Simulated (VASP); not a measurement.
```yaml
crystal:
  lattice:
    - [0.00000, 3.10192, 3.10192]
    - [3.10192, 0.00000, 3.10192]
    - [3.10192, 3.10192, 0.00000]
  atoms:
    - { symbol: Sr, position: [0.00000, 0.00000, 0.00000] }
    - { symbol: Se, position: [0.50000, 0.50000, 0.50000] }
```

Calculation: PBEsol GGA, VASP's PBE PAW potentials (set 64) (plane waves; VASP). Numerical set-up: 400 eV cut-off, Gaussian smearing of 0.050 eV, potentials Sr_sv Se.

Question: Give the energies of bands 6 to 11 at the high-symmetry points, in eV from the valence-band maximum.

Answer: 
```
band     Γ      X      U      L      W
----  ----  -----  -----  -----  -----
6     0.00  -1.73  -1.63  -2.80  -1.47
7     0.00  -0.59  -1.57  -1.17  -1.38
8     0.00  -0.59  -0.90  -1.17  -1.38
9     2.90   2.02   3.30   4.61   4.50
10    3.91   5.25   6.29   6.00   4.50
11    3.91   5.90   6.40   6.40   5.89
```

The gap is indirect, 2.02 eV, from the valence maximum at Γ to the conduction minimum at X.

The compound is SrSe in the rock salt structure. It was relaxed first.
